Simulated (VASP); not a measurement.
TlCl (CsCl type) relaxed at rising pressure, in one space group throughout; other phases were not tried. The pressures are those reached. All values below come from PBE GGA, VASP's PBE PAW potentials (set 64) (plane waves; VASP).

```
P (GPa)  V (Å³/atom)  k-mesh
-------  -----------  ------
0.04          29.506   7×7×7
4.95          25.429   7×7×7
10.00         23.209   7×7×7
20.09         20.627   8×8×8
30.04         19.040   8×8×8
```

A change of mesh leaves a small step in the series.

Question: Fit an equation of state and predict the volume at 45.01 GPa.

Answer: Least squares on the third-order Birch-Murnaghan form, P = (3B0/2)(y⁷ − y⁵)[1 + (3/4)(B′ − 4)(y² − 1)] with y = (V0/V)^(1/3), gives V0 = 29.550 Å³/atom, B0 = 23 GPa and B′ = 5.0, and so 17.444 Å³/atom. The run gave 17.420 Å³/atom, -0.1 % from the fit.

Pressures at which the relaxation failed are left out.

The compound is TlCl in the CsCl type structure.
